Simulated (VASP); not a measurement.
Input:

```xyz
3
Lattice="2.0420 -3.5369 0.0000 2.0420 3.5369 0.0000 0.0000 0.0000 5.3829" Properties=species:S:1:pos:R:3 pbc="T T T"
Te     2.0420     1.1790     1.3632
Te     2.0420    -1.0790     4.0197
Pt     2.0420    -3.5369     0.0000
```

All values below come from PBE GGA, VASP's PBE PAW potentials (set 64) (plane waves; VASP 6.6.1). Numerical set-up: 480 eV cut-off, 8×8×6 Γ-centred mesh, first-order Methfessel-Paxton smearing of 0.10 eV, potentials Te Pt.

Unless said otherwise, spin-orbit coupling is left out, though it shifts the bands of the heavy elements here.

Predict the energy per atom (σ→0), largest force, band gap (on the k-mesh) with the smallest direct gap where there is one.

* **band gap (on the k-mesh)**: none (metal, semimetal or under 0.01 eV)
* **energy per atom (σ→0)**: -4516 meV/atom
* **largest force**: 0.495 eV/Å

The compound is PtTe2 in the 1T layered structure. This cell was strained or had an atom moved on purpose.
